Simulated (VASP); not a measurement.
PtSe2 (space group P-3m1): the measured cell of entry 1537202 of the Crystallography Open Database is

```xyz
3
Lattice="3.7278 0.0000 0.0000 -1.8639 3.2284 0.0000 0.0000 0.0000 5.0313" Properties=species:S:1:pos:R:3 pbc="T T T"
Se     0.0000     2.1522     1.2830
Se     1.8639     1.0761     3.7483
Pt     0.0000     0.0000     0.0000
```

All values below come from SCAN meta-GGA, VASP's PBE PAW potentials (set 64) (plane waves; VASP). Numerical set-up: 400 eV cut-off, 8×8×5 Γ-centred mesh, tetrahedra with Blöchl corrections, potentials Se Pt.

The calculation is for a static lattice at zero pressure; the measurement, whose temperature isn't given here, holds thermal and zero-point expansion. The entry's conditions were not checked, so it may have been measured under pressure.

Problem. How far does the relaxed conventional cell lie from the measured one?

Solution. 
```csv
,measured,computed,difference
a (Å),3.728,3.700,-0.8 %
c (Å),5.031,5.645,+12.2 %
V (Å³/atom),20.18,22.30,+10.5 %
```
A miss this large can also come from another phase, state or cell setting, or from a fault of the measured value.

The structure comes from a measured PtSe2 entry (P-3m1) of the Crystallography Open Database, whose conditions weren't checked. It was relaxed first, which changed the volume by +11 %. Symmetry was kept, so distortions that lower it aren't found.
